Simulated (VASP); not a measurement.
# AgF (F-43m) in VASP: notebook

Runs on AgF. Level: PBEsol. Tasks: single point.

Everything below comes from runs of VASP 6.6.1. Logs are shortened: lines on timing, memory, paths and dates and some standing lists are left out, and cuts for length are marked.

### Step 1. Starting point

Symmetry: F-43m, No. 216, cubic system. Conventional cell: a = 5.348 Å, b = 5.348 Å, c = 5.348 Å, α = 90.00°, β = 90.00°, γ = 90.00°. Around Ag (site symmetry -43m) lie 4 F at 2.32 Å. F (site symmetry -43m) is surrounded by 4 Ag at 2.32 Å.

The cell was built by a generator and needn't be a form met in nature.

### Step 2. Single point, PBEsol

Contents of INCAR:

```
PREC = Accurate
ENCUT = 520
EDIFF = 1E-7
ISMEAR = -1
SIGMA = 0.02
LREAL = F
LASPH = T
NELM = 100
ALGO = Normal
ISIF = 2
LWAVE = F
LCHARG = F
GGA = PS
NBANDS = 16
```

Contents of KPOINTS:

```
Automatic mesh
0
Gamma
  3 3 3
```

Contents of POSCAR:

```
AgF
1.0
    0.0000000000      2.6741814760      2.6741814760
    2.6741814760      0.0000000000      2.6741814760
    2.6741814760      2.6741814760      0.0000000000
Ag F
1 1
Direct
    0.0000000000      0.0000000000      0.0000000000
    0.2500000000      0.2500000000      0.2500000000
```

Potentials or basis: VASP PAW PBE potentials, release 64 (Ag, F).

Started as:

```bash
cat potpaw_PBE.64/Ag/POTCAR potpaw_PBE.64/F/POTCAR > POTCAR
mpirun -np 1 vasp_std > vasp.out
```

OUTCAR:

```text
PREC = Accurate
   ENCUT = 520
   EDIFF = 1E-7
   ISMEAR = -1
   LREAL = F
   LASPH = T
   NELM = 100
   ISIF = 2
   GGA = PS

 ion  position               nearest neighbor table
   1  0.000  0.000  0.000-   2 2.32   2 2.32   2 2.32   2 2.32
   2  0.250  0.250  0.250-   1 2.32   1 2.32   1 2.32   1 2.32

  LATTYP: Found a face centered cubic cell.
 ALAT       =     5.3483629520

  Lattice vectors:

 A1 = (   0.0000000000,   2.6741814760,   2.6741814760)
 A2 = (   2.6741814760,   0.0000000000,   2.6741814760)
 A3 = (   2.6741814760,   2.6741814760,   0.0000000000)

Analysis of symmetry for initial positions (statically):
=====================================================================
 Subroutine PRICEL returns:
 Original cell was already a primitive cell.

 Routine SETGRP: Setting up the symmetry group for a
 face centered cubic supercell.

 Subroutine GETGRP returns: Found 24 space group operations
 (whereof 24 operations were pure point group operations)
 out of a pool of 48 trial point group operations.

The static configuration has the point symmetry T_d .

Analysis of symmetry for dynamics (positions and initial velocities):
=====================================================================
 Subroutine PRICEL returns:
 Original cell was already a primitive cell.

 Routine SETGRP: Setting up the symmetry group for a
 face centered cubic supercell.

 Subroutine GETGRP returns: Found 24 space group operations
 (whereof 24 operations were pure point group operations)
 out of a pool of 48 trial point group operations.

The dynamic configuration has the point symmetry T_d .

 Subroutine INISYM returns: Found 24 space group operations
 (whereof 24 operations are pure point group operations),
 and found     1 'primitive' translations

----------------------------------------------------------------------------------------

                                     Primitive cell

  volume of cell :      38.2475

  direct lattice vectors                    reciprocal lattice vectors
     0.000000000  2.674181476  2.674181476    -0.186973100  0.186973100  0.186973100
     2.674181476  0.000000000  2.674181476     0.186973100 -0.186973100  0.186973100
     2.674181476  2.674181476  0.000000000     0.186973100  0.186973100 -0.186973100

  length of vectors
     3.781863712  3.781863712  3.781863712     0.323846909  0.323846909  0.323846909

  position of ions in fractional coordinates (direct lattice)
[... 56 lines left out ...]
   ENCUT  =  520.0 eV  38.22 Ry    6.18 a.u.   7.03  7.03  7.03*2*pi/ulx,y,z
   NELM   =    100;   NELMIN=  2; NELMDL= -5     # of ELM steps
   EDIFF  = 0.1E-06   stopping-criterion for ELM
   LREAL  =      F    real-space projection
   EDIFFG = 0.1E-05   stopping-criterion for IOM
   NSW    =      0    number of steps for IOM
   IBRION =     -1    ionic relax: 0-MD 1-quasi-New 2-CG
   NFREE  =      0    steps in history (QN), initial steepest desc. (CG)
   ISIF   =      2    stress and relaxation
   ISYM   =      2    0-nonsym 1-usesym 2-fastsym
   POTIM  = 0.5000    time-step for ionic-motion
   TEBEG  =    0.0;   TEEND  =   0.0 temperature during run
   PSTRESS=    0.0 pullay stress
   NELECT =      18.0000    total number of electrons
   NUPDOWN=      -1.0000    fix difference up-down
   EMIN   =  10.00;   EMAX   =-10.00  energy-range for DOS
   EFERMI =   0.00;   METHOD = LEGACY
   ISMEAR =    -1;   SIGMA  =   0.02  broadening in eV -4-tet -1-fermi 0-gaus
   EFERMI_NEDOS =   21; number of points for ismear=-14 and -15
   IALGO  =     38    algorithm
   IMIX   =      4    mixing-type and parameters
     AMIX     =   0.40;   BMIX     =  1.00
     AMIX_MAG =   1.60;   BMIX_MAG =  1.00
  volume/ion in A,a.u.               =      19.12       129.05
  Fermi-wavevector in a.u.,A,eV,Ry     =   1.273400  2.406377 22.062488  1.621547
  Thomas-Fermi vector in A             =   2.406225
   LORBIT       =      0    0 simple, 1 ext, 2 COOP (PROOUT), +10 PAW based schemes
   GGA     = PS    functional components
   LHFCALC =     F    Hartree Fock is set to
   AEXX    =    0.0000 exact exchange contribution
   IVDW    =     0    specifies the selected vdW correction
   LEPSILON=     F    determine dielectric tensor
   LRPA    =     F    only Hartree local field effects (RPA)
 non-spin polarized calculation
  energy-cutoff  :      520.00
  volume of cell :       38.25
 maximum number of plane-waves:      1031
   NGX = 13   NGY = 13   NGZ = 13

 number of electron      18.0000003 magnetization

 Free energy of the ion-electron system (eV)
  ---------------------------------------------------
  ext. energy  EPLUGINS =         0.00000000
  ---------------------------------------------------
  free energy    TOTEN  =        -6.70503862 eV

  energy without entropy =       -6.70185229  energy(sigma->0) =       -6.70344545

 E-fermi :   1.0620     XC(G=0):  -9.3493

 val. band max:        1.0452447335   @ k =   0.0000   0.0000   0.0000
 cond. band min:       3.6232433971   @ k =   0.3333   0.0000   0.0000
 fundamental gap:      2.5779986637
 Fermi energy:         1.0620153913

 k-point     1 :       0.0000    0.0000    0.0000
  band No.  band energies     occupation
      1     -20.7697      2.00000
      2      -3.3057      2.00000
      3      -3.3057      2.00000
      4      -3.3057      2.00000
      5      -0.3464      2.00000
      6      -0.3464      2.00000
[... 53 lines left out ...]
      3      -2.9960      2.00000
      4      -2.9648      2.00000
      5      -0.5375      2.00000
      6      -0.3062      2.00000
[... 8 lines left out ...]
     15      20.5808      0.00000
     16      20.7214      0.00000

------------------------ aborting loop because EDIFF is reached ----------------------------------------

  FORCE on cell =-STRESS in cart. coord.  units (eV):
  Direction    XX          YY          ZZ          XY          YZ          ZX
  --------------------------------------------------------------------------------------
  -------------------------------------------------------------------------------------
  Total       -0.3371136     -0.3371136     -0.3371136     -0.0000000      0.0000000      0.0000000
  in kB      -14.1216093    -14.1216093    -14.1216093     -0.0000000      0.0000000      0.0000000
  external PRESSURE =     -14.1216093 kB  Pullay stress =       0.0000000 kB

 VOLUME and BASIS-vectors are now :
 -----------------------------------------------------------------------------
  energy-cutoff  :      520.00
  volume of cell :       38.25
      direct lattice vectors                 reciprocal lattice vectors
     0.000000000  2.674181476  2.674181476    -0.186973100  0.186973100  0.186973100
     2.674181476  0.000000000  2.674181476     0.186973100 -0.186973100  0.186973100
     2.674181476  2.674181476  0.000000000     0.186973100  0.186973100 -0.186973100

 POSITION                                       TOTAL-FORCE (eV/Angst)
 -----------------------------------------------------------------------------------
      0.00000      0.00000      0.00000         0.000000      0.000000      0.000000
      1.33709      1.33709      1.33709        -0.000000     -0.000000     -0.000000
 -----------------------------------------------------------------------------------
    total drift:                                0.000000      0.000000      0.000000

  FREE ENERGIE OF THE ION-ELECTRON SYSTEM (eV)
  ---------------------------------------------------
  free  energy   TOTEN  =        -6.7050386190 eV

  energy  without entropy=       -6.7018522890  energy(sigma->0) =       -6.70344545
```

OSZICAR:

```text
N       E                     dE             d eps       ncg     rms          rms(c)
DAV:   1     0.893424905830E+02    0.89342E+02   -0.91789E+03   136   0.103E+03
DAV:   2    -0.498492571539E+01   -0.94327E+02   -0.87257E+02   136   0.240E+02
DAV:   3    -0.747740414058E+01   -0.24925E+01   -0.24870E+01   168   0.403E+01
DAV:   4    -0.748751408459E+01   -0.10110E-01   -0.10110E-01   144   0.269E+00
DAV:   5    -0.748758815641E+01   -0.74072E-04   -0.74072E-04   168   0.230E-01    0.596E+00
DAV:   6    -0.675847146378E+01    0.72912E+00   -0.21332E+00   144   0.168E+01    0.427E+00
DAV:   7    -0.671912379308E+01    0.39348E-01   -0.16643E-01   128   0.508E+00    0.264E+00
DAV:   8    -0.670747345608E+01    0.11650E-01   -0.79341E-02   144   0.262E+00    0.823E-01
DAV:   9    -0.670479729767E+01    0.26762E-02   -0.64998E-03   144   0.748E-01    0.848E-02
DAV:  10    -0.670492780546E+01   -0.13051E-03   -0.10148E-04   136   0.903E-02    0.541E-02
DAV:  11    -0.670504016716E+01   -0.11236E-03   -0.77271E-05   128   0.650E-02    0.279E-02
DAV:  12    -0.670503839789E+01    0.17693E-05   -0.30915E-06   160   0.180E-02    0.135E-02
DAV:  13    -0.670503920581E+01   -0.80792E-06   -0.39839E-06   128   0.138E-02    0.139E-02
DAV:  14    -0.670503865528E+01    0.55053E-06   -0.12780E-06   152   0.147E-02    0.114E-03
DAV:  15    -0.670503861903E+01    0.36251E-07   -0.70695E-08    96   0.232E-03
   1 F= -.67050386E+01 E0= -.67034455E+01  d E =-.318633E-02
```

stdout:

```text
POSCAR found type information on POSCAR AgF
 POSCAR found :  2 types and       2 ions
 scaLAPACK will be used
 -----------------------------------------------------------------------------
|                                                                             |
|                                                                             |
|     You enforced a specific xc type in the INCAR file but a different       |
|     I HOPE YOU KNOW WHAT YOU ARE DOING!                                     |
|                                                                             |
 -----------------------------------------------------------------------------

 LDA part: xc-table for (Slater+PW92), standard interpolation
 POSCAR, INCAR and KPOINTS ok, starting setup
 FFT: planning ... GRIDC
 FFT: planning ... GRID_SOFT
 FFT: planning ... GRID
 WAVECAR not read
 entering main loop
```

Run time: 4.2 s. Hardware: 1 thread of Intel Xeon Platinum 8559C (Emerald Rapids), shared host; peak memory 0.14 GiB.

What came out:

- Free energy: -6.7050 eV
- Pressure: -1.4 GPa
- Band gap on the k mesh: none (metal or under the smearing width)

Levels at points of the mesh, in eV from the Fermi level:
| k point | band 6 | band 7 | band 8 | band 9 | band 10 | band 11 | band 12 | band 13 |
| --- | --- | --- | --- | --- | --- | --- | --- | --- |
| (0.00, 0.00, 0.00) | -1.41 | -0.05 | -0.02 | -0.02 | -0.02 | 12.96 | 12.96 | 12.96 |

Caveat: the k mesh is coarse (spacing up to 0.68 Å⁻¹), so the values aren't converged; the PAW data sets were made with another functional, which shifts forces and pressure a little.

### Step 3. Single point, PBEsol

Contents of INCAR:

```
PREC = Accurate ; ENCUT = 520
EDIFF = 1E-7 ; ISMEAR = -1
SIGMA = 0.02 ; LREAL = False
LASPH = True ; NELM = 80
ALGO = Normal ; ISIF = 2
LWAVE = False ; LCHARG = False
GGA = PS ; NBANDS = 16
```

Contents of KPOINTS:

```
regular mesh
0
Gamma
  6 6 6
```

POSCAR is that of step 2.

Potentials or basis: VASP PAW PBE potentials, release 64 (Ag, F).

Started as:

```bash
cat potpaw_PBE.64/Ag/POTCAR potpaw_PBE.64/F/POTCAR > POTCAR
mpirun -np 1 vasp_std > vasp.out
```

Wall time 6.8 s (1 thread of Intel Xeon Platinum 8559C (Emerald Rapids), shared host); peak memory 0.15 GiB.

The run converged. Its results:

```yaml
Free_energy: -6.7236 eV
Pressure: -1.0 GPa
Band_gap_on_the_k_mesh: none (metal or under the smearing width)
```

Levels at points of the mesh, in eV from the Fermi level:
```csv
k point,band 5,band 6,band 7,band 8,band 9,band 10,band 11,band 12,band 13,band 14
"(0.00, 0.00, 0.00)",-1.40,-1.40,-0.10,-0.02,-0.02,-0.02,12.90,12.90,12.90,17.17
"(0.50, 0.00, 0.00)",-1.42,-1.31,-1.31,-0.39,-0.39,4.36,5.38,12.54,12.54,14.61
"(0.50, 0.50, 0.00)",-1.63,-1.20,-1.16,-0.74,-0.74,5.53,6.34,10.90,11.06,11.06
```

Caveat: the PAW data sets were made with another functional, which shifts forces and pressure a little.
